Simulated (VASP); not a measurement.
# ZnPb: structure and properties in VASP

Aim: relax ZnPb, then compute properties on the relaxed cell. The steps: full relaxation (AM05), second relaxation, single point with fields (AM05), bands along the symmetry lines (AM05), total and projected DOS (AM05), independent-particle dielectric function (AM05), elastic tensor by finite strains (AM05) and bands along the symmetry lines (AM05 + SOC). The cell is invented: it takes the structure of a Materials Project entry for MgCd (space group 166 there), with all of its atoms replaced by other elements, volume scaled by an estimate. It may not be a known or stable phase.

Main program and level: VASP 6.6.1; AM05; plane waves and PAW (Pb_d, Zn), in the first sound run; inputs show where later runs differ.

Report form: the programs' logs are mostly left out.

## Step 1: Set-up

Before any relaxation, the start is as follows. It takes space group R-3m (No. 166, trigonal). Conventional cell: a = 3.207 Å, b = 3.207 Å, c = 14.370 Å, α = 90.00°, β = 90.00°, γ = 120.00°. Nearest to Pb lie 6 Zn at 3.03 Å and 6 Pb at 3.21 Å. Nearest to Zn lie 6 Pb at 3.03 Å and 6 Zn at 3.21 Å. It derives from MgCd. it takes the structure of a Materials Project entry for MgCd (space group 166 there), with all of its atoms replaced by other elements, volume scaled by an estimate. Farther neighbours are not listed.

Structure file:

```xyz
2
Lattice="1.6034 0.9257 4.7901 -1.6034 0.9257 4.7901 0.0000 -1.8515 4.7901" Properties=species:S:1:pos:R:3 pbc="T T T"
Pb    0.0000    0.0000    0.0000
Zn    0.0000    0.0000    7.1852
```

## Step 2: Full relaxation (AM05)

The start need not lie at this functional's minimum. ISIF = 3 frees volume, shape and positions, and EDIFFG sets the threshold on forces and stress at which the search stops. AM05 is built from the electron gas and the surface model, and does well on lattice constants.

Contents of INCAR:

```
SYSTEM = ZnPb
PREC = Accurate
ENCUT = 400
EDIFF = 1E-06
NELM = 100
ISMEAR = 1
SIGMA = 0.2
LREAL = .FALSE.
ALGO = Normal
GGA = AM
LORBIT = 11
LWAVE = .FALSE.
LCHARG = .FALSE.
IBRION = 2
NSW = 60
ISIF = 3
EDIFFG = -0.01
```

Contents of POSCAR:

```
ZnPb
1.0
    1.6034430000      0.9257480000      4.7901300000
   -1.6034430000      0.9257480000      4.7901300000
    0.0000000000     -1.8514960000      4.7901300000
Pb Zn
1 1
Direct
    0.0000000000      0.0000000000      0.0000000000
    0.5000000000      0.5000000000      0.5000000000
```

Contents of KPOINTS:

```
Automatic mesh
0
Gamma
8 8 8
0 0 0
```

PAW data sets: Pb_d and Zn (PBE family, release 64).

Command:

```sh
mpirun -np 1 vasp_std
```

The job ended after 16 min (1 MPI rank of AMD EPYC 7R43, shared host; peak memory 0.17 GiB).

The k-mesh is coarse for a metal. The PAW data sets were made with PBE, which is usual practice but a small mismatch for other functionals. After so large a change of volume the plane waves of the start cell no longer fit, so the final stress carries a basis-set error. The run keeps the 12 symmetry operations of its start, so it cannot find a distortion of lower symmetry.

Step by step:

```
step  energy less that of the first step (eV)  largest force (eV/Å)  pressure (GPa)  volume (Å³)
   1                                   0.0000                0.0000            5.92        42.66
   2                                  -0.1018                0.0000           -1.15        47.68
   3                                  -0.1022                0.0000           -0.80        47.33
   4                                  -0.1162                0.0000           -0.34        46.86
   5                                  -0.1270                0.0000            0.35        46.19
   6                                  -0.1250                0.0000            2.26        44.77
   7                                  -0.1318                0.0000            0.95        45.70
   8                                  -0.1321                0.0000            1.39        45.35
   9                                  -0.1366                0.0000            0.46        46.23
  10                                  -0.1368                0.0000            0.45        46.09
  11                                  -0.1368                0.0000            0.62        46.04
  12                                  -0.1368                0.0000            0.56        46.06
  13                                  -0.1381                0.0000            0.02        46.47
```

| conventional cell, symmetrised | before | after | change |
| --- | --- | --- | --- |
| a (Å) | 3.207 | 3.476 | +8.4 % |
| b (Å) | 3.207 | 3.476 | +8.4 % |
| c (Å) | 14.370 | 13.321 | -7.3 % |
| volume (Å³/atom) | 21.33 | 23.23 | +8.9 % |

The relaxed structure:

```cif
data_structure
_symmetry_space_group_name_H-M 'P 1'
_symmetry_Int_Tables_number 1
_cell_length_a 4.8729
_cell_length_b 4.8729
_cell_length_c 4.8729
_cell_angle_alpha 41.793
_cell_angle_beta 41.793
_cell_angle_gamma 41.793
_cell_volume 46.47
loop_
_atom_site_label
_atom_site_type_symbol
_atom_site_fract_x
_atom_site_fract_y
_atom_site_fract_z
_atom_site_occupancy
Pb1 Pb 0.00000 0.00000 0.00000 1
Zn2 Zn 0.50000 0.50000 0.50000 1
```

This step gave:

```yaml
electrons: 26
bands: 17
irreducible_k_points: 65
symmetry_operations: 12
free_energy_toten: -4.624 eV
energy_at_zero_smearing: -4.625 eV
fermi_energy: 5.607 eV
pressure: 0.01827 GPa
metallic: yes
scf_cycles_over_all_ionic_steps: 101
```

It ends with forces that vanish by symmetry and a pressure of 0.02 GPa.

## Step 3: Second relaxation

The basis stayed that of the start cell while the cell moved. A rerun from the cell reached resets it; the error of the finite cutoff stays.

INCAR is that of step 2.

Contents of POSCAR:

```
ZnPb
1.0
    1.7380827909      1.0034822552      4.4403882906
   -1.7380827909      1.0034822552      4.4403882906
    0.0000000000     -2.0069645103      4.4403882906
Pb Zn
1 1
Direct
    0.0000000000      0.0000000000      0.0000000000
    0.5000000000      0.5000000000      0.5000000000
```

KPOINTS is that of step 2.

Command:

```sh
mpirun -np 1 vasp_std
```

Elapsed: 4.7 min, on 1 MPI rank; peak memory 0.18 GiB.

Step by step:

| step | energy less that of the first step (eV) | largest force (eV/Å) | pressure (GPa) | volume (Å³) |
| --- | --- | --- | --- | --- |
| 1 | 0.0000 | 0.0000 | 0.25 | 46.47 |
| 2 | -0.0002 | 0.0000 | 0.02 | 46.71 |
| 3 | -0.0002 | 0.0000 | -0.10 | 46.78 |
| 4 | -0.0002 | 0.0000 | -0.09 | 46.75 |
| 5 | -0.0002 | 0.0000 | -0.08 | 46.73 |
| 6 | -0.0002 | 0.0000 | -0.04 | 46.72 |
| 7 | -0.0003 | 0.0000 | -0.04 | 46.71 |
| 8 | -0.0003 | 0.0000 | -0.02 | 46.67 |

| conventional cell, symmetrised | before | after | change |
| --- | --- | --- | --- |
| a (Å) | 3.476 | 3.489 | +0.4 % |
| b (Å) | 3.476 | 3.489 | +0.4 % |
| c (Å) | 13.321 | 13.285 | -0.3 % |
| volume (Å³/atom) | 23.23 | 23.34 | +0.4 % |

The relaxed structure:

```xyz
2
Lattice="1.7443 1.0071 4.4283 -1.7443 1.0071 4.4283 0.0000 -2.0142 4.4283" Properties=species:S:1:pos:R:3 pbc="T T T"
Pb    0.0000    0.0000    0.0000
Zn    0.0000    0.0000    6.6424
```

This step gave:

| Item | Value |
| --- | --- |
| free energy (TOTEN) | -4.637 eV |
| energy at zero smearing | -4.638 eV |
| Fermi energy | 5.557 eV |
| pressure | -0.01894 GPa |
| SCF cycles over all ionic steps | 49 |

It ends with forces that vanish by symmetry and a pressure of -0.02 GPa.

## Step 4: Single point with fields (AM05)

A single point on the relaxed cell gives a clean self-consistent state, with density, ELF and potential written out.

Changes to INCAR since step 3:

```diff
@@ -12,6 +12,5 @@
 LWAVE = .FALSE.
-LCHARG = .FALSE.
-IBRION = 2
-NSW = 60
-ISIF = 3
-EDIFFG = -0.01
+LCHARG = .TRUE.
+ISIF = 2
+LELF = .TRUE.
+LVHAR = .TRUE.
```

Contents of POSCAR:

```
ZnPb
1.0
    1.7443065733      1.0070755543      4.4282740905
   -1.7443065733      1.0070755543      4.4282740905
    0.0000000000     -2.0141511084      4.4282740905
Pb Zn
1 1
Direct
    0.0000000000      0.0000000000      0.0000000000
    0.5000000000      0.5000000000      0.5000000000
```

KPOINTS is that of step 3.

Command:

```sh
mpirun -np 1 vasp_std
```

Wall time 70 s (1 MPI rank); peak memory 0.15 GiB.

This step gave:

```
SCF cycles          : 12
free energy (TOTEN) : -4.638 eV
Fermi energy        : 5.556 eV
pressure            : 0.05374 GPa
```

Valence electrons inside each PAW sphere by angular momentum. Sphere charges, by row:

```csv
atom,s (e),p (e),d (e),tot (e)
Pb1,1.362,0.828,9.816,12.01
Zn2,0.652,0.284,9.73,10.67
```

Valence density in the ac plane of the cell as run, not the conventional one, at fractional y = 0.000, with atoms of Pb within 0.2 Å of it. It is the smooth field of the valence electrons, not physical close to the nuclei.

Values in e/Å³, 13 rows by 14 columns, each cell a mean:
```
6.9 6.3 3.5 1.1 0.3 0.1 0.1 0.1 0.1 0.1 0.2 0.4 1.5 4.1
3.4 4.7 3.9 1.9 0.6 0.2 0.1 0.1 0.1 0.1 0.1 0.2 0.4 1.3
0.9 1.9 2.4 1.8 0.8 0.3 0.1 0.1 0.1 0.1 0.1 0.1 0.2 0.3
0.2 0.5 0.8 0.9 0.6 0.3 0.2 0.1 0.1 0.1 0.1 0.1 0.1 0.1
0.1 0.2 0.3 0.3 0.3 0.2 0.2 0.1 0.1 0.1 0.1 0.1 0.1 0.1
0.1 0.1 0.1 0.1 0.2 0.2 0.1 0.1 0.1 0.1 0.1 0.1 0.1 0.1
0.1 0.1 0.1 0.1 0.1 0.1 0.1 0.1 0.1 0.1 0.1 0.1 0.1 0.1
0.1 0.1 0.1 0.1 0.1 0.1 0.1 0.1 0.2 0.2 0.2 0.2 0.1 0.1
0.1 0.1 0.1 0.1 0.1 0.1 0.1 0.1 0.2 0.4 0.5 0.5 0.4 0.2
0.3 0.2 0.1 0.1 0.1 0.1 0.1 0.1 0.2 0.4 1.0 1.5 1.4 0.8
1.2 0.4 0.2 0.1 0.1 0.1 0.1 0.1 0.2 0.4 1.2 2.7 3.5 2.8
4.0 1.6 0.5 0.2 0.1 0.1 0.1 0.1 0.1 0.2 0.8 2.5 5.0 6.1
7.4 4.4 1.6 0.4 0.2 0.1 0.1 0.1 0.1 0.1 0.3 1.3 3.8 7.0
```
Columns run along a (4.9 Å), rows up along c (4.9 Å). Atoms in or near the plane, at fractional coordinates: Pb at (0.00, 0.00).

ELF in the ac plane of the cell as run, not the conventional one, at fractional y = 0.000, with atoms of Pb within 0.2 Å of it. It is the smooth field of the valence electrons, not physical close to the nuclei.

Ten even steps from '0' (0.12) to '9' (0.49), each cell a mean:
```
20496421125782
41288532123579
98789642222346
68999642222224
34566432222212
12344321122211
11222211233321
21122212345543
42222223468875
64322223479999
97532122479635
28753112359600
72875211247933
```
Columns run along a (4.9 Å), rows up along c (4.9 Å). Atoms in or near the plane, at fractional coordinates: Pb at (0.00, 0.00).

Electrostatic potential energy in the ac plane of the cell as run, not the conventional one, at fractional y = 0.000, with atoms of Pb within 0.2 Å of it. With pseudopotentials it is smooth inside the atoms' cores, unlike the true potential.

Values in eV, 13 rows by 14 columns, each cell a mean:
```
-87 -86 -67 -28  -4   1   2   2   2   2   0  -7 -36 -73
-66 -80 -73 -46 -13  -1   1   2   2   2   2   0  -7 -32
-23 -45 -54 -44 -20  -3   0   2   2   2   2   2   0  -5
 -2 -10 -21 -24 -15  -4  -1   2   2   2   2   2   2   1
  1   0  -3  -5  -5  -3  -1   1   2   2   2   2   2   2
  2   2   1   0  -1  -1   0   1   1   2   2   2   2   2
  2   2   2   2   2   1   1   1   0   0   1   1   2   2
  2   2   2   2   2   2   1   0  -1  -2  -2  -1   0   2
  1   2   2   2   2   2   2   1  -2  -6 -12 -12  -6  -1
 -4   0   2   2   2   2   2   1  -1  -9 -28 -39 -34 -18
-30  -8   0   2   2   2   2   2   0  -6 -31 -58 -69 -59
-73 -38  -9   0   2   2   2   2   1  -2 -19 -55 -82 -86
-87 -75 -38  -7   0   2   2   2   2   1  -5 -31 -70 -87
```
Columns run along a (4.9 Å; values clipped at the 3rd and 97th percentile), rows up along c (4.9 Å). Atoms in or near the plane, at fractional coordinates: Pb at (0.00, 0.00).

In this run the pressure is 0.05 GPa, small enough to go on.

## Step 5: Bands along the symmetry lines (AM05)

Levels along the symmetry lines show where the bands peak and cross; KPOINTS_OPT computes them in the converged potential.

Changes to INCAR since step 4:

```diff
@@ -12,5 +12,2 @@
 LWAVE = .FALSE.
-LCHARG = .TRUE.
-ISIF = 2
-LELF = .TRUE.
-LVHAR = .TRUE.
+LCHARG = .FALSE.
```

POSCAR is that of step 4.

KPOINTS is that of step 4.

Contents of KPOINTS_OPT:

```
Line mode
16
Line-mode
Reciprocal
  0.00000000   0.00000000   0.00000000 GAMMA
  0.50000000   0.00000000   0.00000000 L

  0.50000000   0.00000000   0.00000000 L
  0.50000000   0.20114640  -0.20114640 B1

  0.79885360   0.50000000   0.20114640 B
  0.50000000   0.50000000   0.50000000 Z

  0.50000000   0.50000000   0.50000000 Z
  0.00000000   0.00000000   0.00000000 GAMMA

  0.00000000   0.00000000   0.00000000 GAMMA
  0.35057320   0.00000000  -0.35057320 X

  0.64942680   0.35057320   0.00000000 Q
  0.50000000   0.50000000   0.00000000 F

  0.50000000   0.50000000   0.00000000 F
  0.64942680   0.64942680   0.20114640 P1

  0.64942680   0.64942680   0.20114640 P1
  0.50000000   0.50000000   0.50000000 Z

  0.50000000   0.00000000   0.00000000 L
  0.79885360   0.35057320   0.35057320 P
```

Command:

```sh
mpirun -np 1 vasp_std
```

Elapsed: 2.7 min, on 1 MPI rank; peak memory 0.16 GiB.

Spin-orbit coupling is off here; with elements this heavy it splits and shifts levels by tenths of an eV or more.

The electronic bands at the labelled points (eV, zero at the Fermi level; # counts the bands kept):

```csv
point,#5,#6,#7,#8,#9,#10
Γ,-7.22,-7.22,-2.33,-1.56,5.71,5.71
0.47 of the way,-7.26,-7.21,-2.47,-0.11,1.20,4.52
L,-7.30,-7.12,-4.93,0.12,1.00,3.52
0.47 of the way,-7.23,-6.99,-4.50,0.07,0.49,1.49
B1,-7.21,-6.42,-2.98,-2.85,-2.00,2.39
jump to B,-7.21,-6.42,-2.98,-2.85,-2.00,2.39
0.47 of the way,-7.20,-7.09,-5.62,-0.12,1.19,5.90
Z,-7.24,-7.24,-6.96,6.18,6.18,7.56
0.53 of the way,-7.23,-7.23,-5.25,2.32,5.88,5.88
Γ,-7.22,-7.22,-2.33,-1.56,5.71,5.71
0.53 of the way,-7.26,-7.12,-1.89,-0.50,1.10,1.83
X,-7.24,-6.45,-3.22,-2.85,-0.71,0.33
jump to Q,-7.24,-6.45,-3.22,-2.85,-0.71,0.33
0.47 of the way,-7.17,-6.39,-3.81,-1.87,-1.74,0.44
F,-7.12,-6.41,-4.22,-2.18,-1.51,1.91
0.47 of the way,-7.12,-6.46,-4.18,-2.82,-0.65,1.98
P1,-7.12,-6.64,-4.16,-3.34,0.80,2.25
0.47 of the way,-7.21,-7.15,-5.97,0.13,3.63,4.49
Z,-7.24,-7.24,-6.96,6.18,6.18,7.55
jump to L,-7.30,-7.12,-4.93,0.12,1.00,3.52
0.47 of the way,-7.15,-7.12,-4.77,-1.69,2.60,2.98
P,-7.12,-6.64,-4.16,-3.34,0.80,2.25
```

Of the projections kept (Pb, Zn), the largest for each band there; the rest of the weight can lie on other orbitals:

```csv
point,#5,#6,#7,#8,#9,#10
Γ,Zn 1.00,Zn 1.00,Pb 0.66,Zn 0.63,Pb 0.77,Pb 0.77
L,Zn 1.00,Zn 1.00,Zn 0.65,Pb 0.61,Zn 0.65,Pb 0.92
B1,Zn 1.00,Zn 0.62,Zn 0.68,Pb 0.76,Zn 0.51,Pb 0.58
B,Zn 1.00,Zn 0.62,Zn 0.68,Pb 0.76,Zn 0.51,Pb 0.58
Z,Zn 1.00,Zn 1.00,Zn 0.81,Pb 0.92,Pb 0.92,Zn 0.57
Γ,Zn 1.00,Zn 1.00,Pb 0.66,Zn 0.63,Pb 0.77,Pb 0.77
```

There is no gap at this level.

## Step 6: Total and projected DOS (AM05)

Here the states are counted by energy and projected on the atoms. The mesh is finer than in the run before.

Changes to INCAR since step 5:

```diff
@@ -5,3 +5,3 @@
 NELM = 100
-ISMEAR = 1
+ISMEAR = -5
 SIGMA = 0.2
@@ -13 +13,2 @@
 LCHARG = .FALSE.
+NEDOS = 2001
```

POSCAR is that of step 5.

Contents of KPOINTS:

```
Automatic mesh
0
Gamma
11 11 11
0 0 0
```

Command:

```sh
mpirun -np 1 vasp_std
```

Run time: 2.4 min. Hardware: 1 MPI rank; peak memory 0.19 GiB.

With tetrahedra the forces and stress of a metal are not exact derivatives of the energy.

Numbers from this step:

```yaml
irreducible_k_points: 146
free_energy_toten: -4.614 eV
fermi_energy: 5.415 eV
pressure: 0.1140 GPa
dos_at_the_fermi_level: 0.8702 states/eV/cell
```

The density of states has structure finer than the step of the table below, so its rows give means over 0.5 eV, whole bins alone (the curve runs from -12.0 to 3.21 eV). Peaks (eV: height): total -7.16: 47.9; Zn d -7.16: 45.9.

States under -12.0 eV and over 3.2 eV are left out. Table of density of states by energy, zero at the Fermi level; means over each step; values in states/eV/cell:

```csv
energy (eV),total,Zn d
-11.5,0.0244,1.2e-4
-11.0,0.226,0.00137
-10.5,0.420,0.00434
-10.0,0.479,0.0115
-9.5,0.522,0.0271
-9.0,0.629,0.0673
-8.5,1.08,0.239
-8.0,0.619,0.175
-7.5,1.77,1.65
-7.0,17.6,16.7
-6.5,1.17,0.748
-6.0,0.137,0.00690
-5.5,0.180,0.00719
-5.0,0.225,0.00820
-4.5,0.468,0.0256
-4.0,0.891,0.0409
-3.5,1.01,0.0373
-3.0,0.605,0.0190
-2.5,0.678,0.0153
-2.0,0.726,0.0152
-1.5,0.626,0.0150
-1.0,0.902,0.0225
-0.5,1.01,0.0260
0.0,0.862,0.0245
0.5,0.607,0.0140
1.0,0.836,0.0205
1.5,1.00,0.0246
2.0,1.06,0.0252
2.5,1.10,0.0264
```

The finer mesh and the other smearing move the Fermi level by -0.14 eV from the 8×8×8 run, one measure of the sampling error in the zero of the bands above.

## Step 7: Independent-particle dielectric function (AM05)

LOPTICS sums transitions from filled to empty bands. NBANDS is raised for it.

Changes to INCAR since step 6:

```diff
@@ -5,3 +5,3 @@
 NELM = 100
-ISMEAR = -5
+ISMEAR = 1
 SIGMA = 0.2
@@ -13,2 +13,5 @@
 LCHARG = .FALSE.
-NEDOS = 2001
+LOPTICS = .TRUE.
+NEDOS = 1500
+CSHIFT = 0.1
+NBANDS = 29
```

POSCAR is that of step 6.

KPOINTS is that of step 6.

Command:

```sh
mpirun -np 1 vasp_std
```

Elapsed: 4 min, on 1 MPI rank; peak memory 0.37 GiB.

The imaginary part turns negative at the lowest energies, an artefact of Methfessel-Paxton occupations outside 0 and 1. These are independent-particle spectra without excitons or local fields, and fine structure depends on the mesh and on CSHIFT. The intraband (Drude) part is not in this spectrum.

This step gave:

```yaml
scf_cycles: 11
bands: 29
free_energy_toten: -4.616 eV
energy_at_zero_smearing: -4.616 eV
fermi_energy: 5.464 eV
pressure: 0.1293 GPa
```

Imaginary dielectric function against photon energy; read off at these points:

```
photon energy (eV)     xx     zz
                 0      0      0
                 1   31.7   41.2
                 2   25.6   35.3
                 3   8.72   10.0
                 4   5.24   4.26
                 5   1.95   1.44
                 6   1.26  0.980
                 7  0.659  0.719
                 8  0.636  0.844
                 9  0.740  0.773
                10  0.702  0.607
                11  0.607  0.495
                12  0.419  0.341
                13  0.388  0.317
                14  0.390  0.325
                15  0.428  0.343
                16  0.355  0.314
                17  0.519  0.560
                18  0.461  0.424
                19  0.478  0.542
                20  0.458  0.499
                21  0.385  0.417
                22  0.376  0.395
                23  0.363  0.318
                24  0.376  0.260
```

Real dielectric function against photon energy:

```
photon energy (eV)       xx       zz
                 0     19.0     26.5
                 1     23.4     47.3
                 2    0.652    -2.32
                 3    -4.08    -8.36
                 4    -4.25    -7.15
                 5    -2.74    -3.02
                 6    -1.65    -1.75
                 7   -0.567   -0.610
                 8  -0.0628   -0.172
                 9    0.221  0.00988
                10    0.493   0.0552
                11    0.171    0.269
                12    0.454    0.418
                13    0.589    0.533
                14    0.746    0.687
                15    0.691    0.757
                16    0.784    0.824
                17    0.940     1.03
                18    0.817    0.778
                19    0.841    0.904
                20    0.778    0.732
                21    0.762    0.729
                22    0.836    0.740
                23    0.866    0.759
                24    0.859    0.826
```

## Step 8: Elastic tensor by finite strains (AM05)

IBRION = 6 with ISIF = 3 strains the cell both ways at fixed fractional positions, and adds the ions' share afterwards from the force constants. Stress converges slowly with the basis, so the cutoff is raised.

Contents of INCAR:

```
SYSTEM = ZnPb
PREC = Accurate
ENCUT = 500
EDIFF = 1E-07
NELM = 100
ISMEAR = 1
SIGMA = 0.2
LREAL = .FALSE.
ALGO = Normal
GGA = AM
LORBIT = 11
LWAVE = .FALSE.
LCHARG = .FALSE.
IBRION = 6
NFREE = 2
POTIM = 0.015
ISIF = 3
NSW = 1
```

POSCAR is that of step 7.

Contents of KPOINTS:

```
Automatic mesh
0
Gamma
8 8 8
0 0 0
```

Command:

```sh
mpirun -np 1 vasp_std
```

It took 21 min on 1 MPI rank; peak memory 0.35 GiB.

The run was stopped at its time limit, by a STOPCAR file.

More ranks or a longer limit would be the way on.

(Part 1 of 2 ends here.)

[Lines on the potential files, build, host, timing and source positions are cut from VASP's logs without a mark.]

[Logs are printed without paths, hosts, clocks, repeated set-up lines and the standing remarks that a program may print on its own settings, such as how far it seeks lower states.]

[Hosts, paths, dates, database ids (printed as entryN), source tags and the programs' standing remarks are cut or masked in the printed files.]

[A measured line is paired with the nearest computed mode of its activity, which favours agreement.]

[In band tables of VASP the shares of atoms and orbitals are scaled to a sum of 1 inside the atoms' spheres.]
